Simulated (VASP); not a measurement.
SiO2 (space group P4_32_12): the band gap from VASP (plane waves, PAW) at several levels of theory. Gaps are without spin-orbit coupling. Each level names its cell: its own relaxed one, PBE's, or the starting one. A gap is the smallest over the k-mesh and a band path; hybrids may have named points in place of the path, and GW has the mesh alone.

| level | band gap (eV) |
|---|---|
| PBEsol (own cell) | 5.57 |
| r2SCAN (own cell) | 6.35 |

The cell of the PBEsol (own cell) run:

```yaml
crystal:
  lattice:
    - [5.02153, 0.00000, 0.00000]
    - [0.00000, 5.02153, 0.00000]
    - [0.00000, 0.00000, 7.01172]
  atoms:
    - { symbol: Si, position: [0.20071, 0.20071, 0.00000] }
    - { symbol: Si, position: [0.29929, 0.70071, 0.75000] }
    - { symbol: Si, position: [0.79929, 0.79929, 0.50000] }
    - { symbol: Si, position: [0.70071, 0.29929, 0.25000] }
    - { symbol: O, position: [0.60381, 0.73911, 0.67882] }
    - { symbol: O, position: [0.76089, 0.10381, 0.42882] }
    - { symbol: O, position: [0.39619, 0.26089, 0.17882] }
    - { symbol: O, position: [0.23911, 0.89619, 0.92882] }
    - { symbol: O, position: [0.10381, 0.76089, 0.57118] }
    - { symbol: O, position: [0.26089, 0.39619, 0.82118] }
    - { symbol: O, position: [0.89619, 0.23911, 0.07118] }
    - { symbol: O, position: [0.73911, 0.60381, 0.32118] }
```

Only levels that ran to the end are used. Left out are those held back, those with too coarse a band path, GW runs whose mesh misses a band edge, hybrids' fits of cells that aren't cubic and levels without matching references; a question may draw on a part of the rest.

The structure comes from a computed database's SiO2 entry (P4_32_12); how it stands against other phases isn't given here.
